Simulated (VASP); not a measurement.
Calculation: PBE GGA, VASP's PBE PAW potentials (set 64) (plane waves; VASP 6.6.1).

The input files of a VASP run:

KPOINTS:
```
kpoints
0
Gamma
13 13 13
0 0 0
```

**INCAR**
```
SYSTEM = FeAl
PREC = Accurate
ENCUT = 500
EDIFF = 1E-6
NELM = 100
ALGO = Normal
LREAL = .FALSE.
LASPH = .TRUE.
ISMEAR = 1
SIGMA = 0.1
GGA = PE
LMAXMIX = 4
LWAVE = .FALSE.
LCHARG = .FALSE.
IBRION = 2
ISIF = 3
NSW = 40
EDIFFG = -0.02
PSTRESS = 300
```

### POSCAR
```
FeAl
1.0
  2.7504761040   0.0000000000   0.0000000000
  0.0000000000   2.7504761040   0.0000000000
  0.0000000000   0.0000000000   2.7504761040
Al Fe
1 1
Cartesian
  1.3752380520   1.3752380520   1.3752380520
  0.0000000000   0.0000000000   0.0000000000
```

POTCAR, in this order: Al Fe (PBE.64 set). Program: vasp_std.

Task: Predict the energy per atom (σ→0), pressure, band gap (on the k-mesh).

Result: 
```yaml
energy per atom (σ→0): -6188 meV/atom
band gap (on the k-mesh): none (metal, semimetal or under 0.01 eV)
pressure: 29.86 GPa
```

**OSZICAR**
```
...
DAV:   6    -0.152869935335E+02   -0.94084E+00   -0.60719E+01  1707   0.129E+02    0.146E+01
DAV:   7    -0.124375774095E+02    0.28494E+01   -0.27326E+01  1649   0.785E+01    0.257E+00
DAV:   8    -0.123912760876E+02    0.46301E-01   -0.21428E-01  1776   0.645E+00    0.126E+00
DAV:   9    -0.123773062947E+02    0.13970E-01   -0.34189E-02  1918   0.277E+00    0.292E-01
DAV:  10    -0.123770584826E+02    0.24781E-03   -0.88223E-04  2048   0.467E-01    0.177E-01
DAV:  11    -0.123770408090E+02    0.17674E-04   -0.33604E-05  1682   0.618E-02    0.248E-02
DAV:  12    -0.123770411424E+02   -0.33338E-06   -0.41142E-06  1245   0.340E-02
   1 F= -.84809034E+01 E0= -.84807324E+01  d E =-.848090E+01
```

The compound is FeAl in the CsCl type structure. It was relaxed first under an external pressure of 30 GPa. The run is not spin-polarised, so no magnetic state was tried. The electron count is odd and the run is not spin-polarised, which forces a metal.
